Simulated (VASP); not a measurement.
```yaml
crystal:
  lattice:
    - [0.00000, 2.77718, 2.79641]
    - [2.77863, 0.00000, 2.79641]
    - [2.77863, 2.77718, 0.00000]
  atoms:
    - { symbol: Ge, position: [0.00000, 0.00000, 0.00000] }
    - { symbol: Ge, position: [0.24557, 0.25443, 0.25443] }
```

The base run (VASP): PBE GGA, plane waves, VASP's PBE PAW potentials (set 64). Settings: 400 eV cut-off, 7×7×7 Γ-centred mesh, Gaussian smearing of 0.050 eV, potentials Ge_d.

Only the charge-mixing tags are varied, together; ΔE counts from the base run. Mixing changes the path to self-consistency, not the converged energy, so a nonzero ΔE here is left-over convergence error. The base run took about 70 core-seconds. Costs are core time on shared hosts, one run each; read them as rough ratios.

```csv
setting,cost over the base run,electronic steps,ΔE (meV/atom)
base run,reference,11,0.0
"AMIX = 0.6, BMIX = 0.0001, IMIX = 1",within a factor of 2,13,0.0
"AMIX = 0.05, BMIX = 3.0, IMIX = 4",within a factor of 2,14,0.0
"AMIX = 0.6, BMIX = 3.0, IMIX = 1",about 2 times,30,0.0
"AMIX = 1.0, BMIX = 0.0001, IMIX = 1",about 2 times,23,0.0
"AMIX = 0.1, BMIX = 1.0, IMIX = 1",about 3 times,34,0.1
```

Left out are runs that failed, have no time on record or changed the cell.

The compound is Ge in the diamond structure. The cell was not relaxed at this level, it is distorted from the ideal structure.
